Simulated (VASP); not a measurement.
Data:

```xyz
2
Lattice="1.4624 -2.4950 0.0000 1.4624 2.4950 0.0000 0.0000 0.0000 2.8056" Properties=species:S:1:pos:R:3 pbc="T T T"
W      0.0000     0.0000     0.0000
C      1.4624     0.8317     1.4028
```

Calculation: PBE GGA, VASP's PBE PAW potentials (set 64) (plane waves; VASP). Numerical set-up: 600 eV cut-off, 14×14×12 Γ-centred mesh, first-order Methfessel-Paxton smearing of 0.10 eV, potentials W_sv C.

Question: Give the force on each atom (eV/Å).

Answer: 
```
atom     Fx      Fy     Fz
----  -----  ------  -----
W1    0.000   0.107  0.000
C2    0.000  -0.107  0.000
```

Question: Give the stress tensor in GPa (positive for a compressed cell).

Answer: 
```
 6.69   0.00   0.00
 0.00  13.53   0.00
 0.00   0.00  18.59
```
The pressure is its mean diagonal, 12.94 GPa.

The compound is WC in the wc structure. This cell was strained or had an atom moved on purpose.
